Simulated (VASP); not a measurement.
All values below come from vdW-DF2, VASP's PBE PAW potentials (set 64) (plane waves; VASP).

The input files of a VASP run:

File POSCAR:
```
NbC
2.3287890
  0.0000000000   1.0000000560   1.0000000560
  1.0000000560   0.0000000000   1.0000000560
  1.0000000560   1.0000000560   0.0000000000
Nb C
1 1
Cartesian
  0.0000000000   0.0000000000   0.0000000000
  1.0000000560   1.0000000560   1.0000000560
```

### KPOINTS
```
Automatic mesh
0
gamma
 14 14 14
0 0 0
```

### INCAR
```
SYSTEM = NbC
PREC = Accurate
ENCUT = 520
EDIFF = 1E-7
NELM = 100
ALGO = Normal
LREAL = .FALSE.
LASPH = .TRUE.
ISMEAR = 1
SIGMA = 0.1
GGA = ML
ZAB_VDW = -1.8867
LUSE_VDW = .TRUE.
AGGAC = 0.0
LMAXMIX = 4
LWAVE = .FALSE.
LCHARG = .FALSE.
ISIF = 2
```

POTCAR, in this order: Nb_sv C (PBE.64 set). Program: vasp_std.

Output

### OUTCAR
```
 ion  position               nearest neighbor table
   1  0.000  0.000  0.000-   2 2.33   2 2.33   2 2.33   2 2.33   2 2.33   2 2.33
   2  0.500  0.500  0.500-   1 2.33   1 2.33   1 2.33   1 2.33   1 2.33   1 2.33
  LATTYP: Found a face centered cubic cell.
 ALAT       =     4.6575782608
 Subroutine PRICEL returns:
 Original cell was already a primitive cell.
 Subroutine GETGRP returns: Found 48 space group operations
The static configuration has the point symmetry O_h .
The dynamic configuration has the point symmetry O_h .
 Subroutine INISYM returns: Found 48 space group operations
 Subroutine IBZKPT returns following result:
 Found    104 irreducible k-points:

 Following reciprocal coordinates:
            Coordinates               Weight
  0.000000  0.000000  0.000000      1.000000
  0.071429  0.000000  0.000000      8.000000
  0.142857  0.000000  0.000000      8.000000
  0.214286  0.000000  0.000000      8.000000
  0.285714  0.000000  0.000000      8.000000
  0.357143  0.000000  0.000000      8.000000
  0.428571  0.000000  0.000000      8.000000
  0.500000  0.000000  0.000000      4.000000
  0.071429  0.071429  0.000000      6.000000
  0.142857  0.071429  0.000000     24.000000
  0.214286  0.071429  0.000000     24.000000
  0.285714  0.071429  0.000000     24.000000
  0.357143  0.071429  0.000000     24.000000
  0.428571  0.071429  0.000000     24.000000
  0.500000  0.071429  0.000000     24.000000
 -0.428571  0.071429  0.000000     24.000000
 -0.357143  0.071429  0.000000     24.000000
 -0.285714  0.071429  0.000000     24.000000
 -0.214286  0.071429  0.000000     24.000000
 -0.142857  0.071429  0.000000     24.000000
 -0.071429  0.071429  0.000000     12.000000
  0.142857  0.142857  0.000000      6.000000
  0.214286  0.142857  0.000000     24.000000
  0.285714  0.142857  0.000000     24.000000
...
```

**OSZICAR**
```
       N       E                     dE             d eps       ncg     rms          rms(c)
DAV:   1     0.149151450496E+03    0.14915E+03   -0.92158E+03  2504   0.140E+03
DAV:   2    -0.947649489941E+01   -0.15863E+03   -0.15256E+03  2868   0.481E+02
DAV:   3    -0.190326073298E+02   -0.95561E+01   -0.91754E+01  3704   0.940E+01
DAV:   4    -0.196277618740E+02   -0.59515E+00   -0.59134E+00  3796   0.238E+01
DAV:   5    -0.196496497476E+02   -0.21888E-01   -0.21779E-01  3876   0.397E+00    0.133E+01
DAV:   6    -0.151974315053E+02    0.44522E+01   -0.31326E+01  3760   0.428E+01    0.492E+00
DAV:   7    -0.147471318661E+02    0.45030E+00   -0.23617E+00  3800   0.149E+01    0.213E+00
DAV:   8    -0.147572201732E+02   -0.10088E-01   -0.13633E-01  3480   0.440E+00    0.445E-01
DAV:   9    -0.147571604445E+02    0.59729E-04   -0.97121E-03  3988   0.106E+00    0.256E-01
DAV:  10    -0.147581858537E+02   -0.10254E-02   -0.28827E-03  3084   0.670E-01    0.169E-01
DAV:  11    -0.147580470575E+02    0.13880E-03   -0.50078E-04  3848   0.286E-01    0.227E-02
DAV:  12    -0.147580631876E+02   -0.16130E-04   -0.65290E-05  3136   0.843E-02    0.514E-03
DAV:  13    -0.147580637604E+02   -0.57282E-06   -0.67084E-06  3976   0.254E-02    0.208E-03
DAV:  14    -0.147580643216E+02   -0.56118E-06   -0.88327E-07  3376   0.833E-03    0.176E-03
DAV:  15    -0.147580643192E+02    0.24104E-08   -0.32849E-07  2876   0.485E-03
   1 F= -.14758064E+02 E0= -.14757866E+02  d E =-.595418E-03
```

OUTCAR:
```
------------------------ aborting loop because EDIFF is reached ----------------------------------------
  FORCE on cell =-STRESS in cart. coord.  units (eV):
  Direction    XX          YY          ZZ          XY          YZ          ZX
  --------------------------------------------------------------------------------------
  Total       -2.0917550     -2.0917550     -2.0917550      0.0000000     -0.0000000      0.0000000
  in kB     -132.6786110   -132.6786110   -132.6786110      0.0000000     -0.0000000      0.0000000
  external PRESSURE =    -132.6786110 kB  Pullay stress =       0.0000000 kB
  volume of cell :       25.26
      direct lattice vectors                 reciprocal lattice vectors
     0.000000000  2.328789130  2.328789130    -0.214703853  0.214703853  0.214703853
     2.328789130  0.000000000  2.328789130     0.214703853 -0.214703853  0.214703853
     2.328789130  2.328789130  0.000000000     0.214703853  0.214703853 -0.214703853
  FREE ENERGIE OF THE ION-ELECTRON SYSTEM (eV)
  ---------------------------------------------------
  free  energy   TOTEN  =       -14.7580643192 eV

  energy  without entropy=      -14.7574689008  energy(sigma->0) =      -14.75786585
```
(Selected blocks of OUTCAR.)

The compound is NbC in the rock salt structure. This cell is one point of a volume scan, at 1.06 of the reference volume. The electron count is odd and the run is not spin-polarised, which forces a metal.
